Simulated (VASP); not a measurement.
Here is the system:

```xyz
4
Lattice="3.7739 0.0000 0.0000 0.0000 3.7739 0.0000 0.0000 0.0000 3.7739" Properties=species:S:1:pos:R:3 pbc="T T T"
Cu     0.0000     1.8870     1.8870
Cu     1.8870     0.0000     1.8870
Cu     1.8870     1.8870     0.0000
Au     0.0000     0.0000     0.0000
```

Calculation: MS2 meta-GGA, VASP's PBE PAW potentials (set 64) (plane waves; VASP). Run with 520 eV cut-off, 8×8×8 Γ-centred mesh, first-order Methfessel-Paxton smearing of 0.10 eV, potentials Cu Au.

### Question
Give the stress tensor in GPa (positive for a compressed cell).

### Answer

```
-10.02    0.00    0.00
  0.00  -10.02    0.00
  0.00    0.00  -10.02
```
The pressure is its mean diagonal, -10.02 GPa.

The compound is Cu3Au in the L1_2 structure. This cell is one point of a volume scan, at 1.06 of the reference volume.
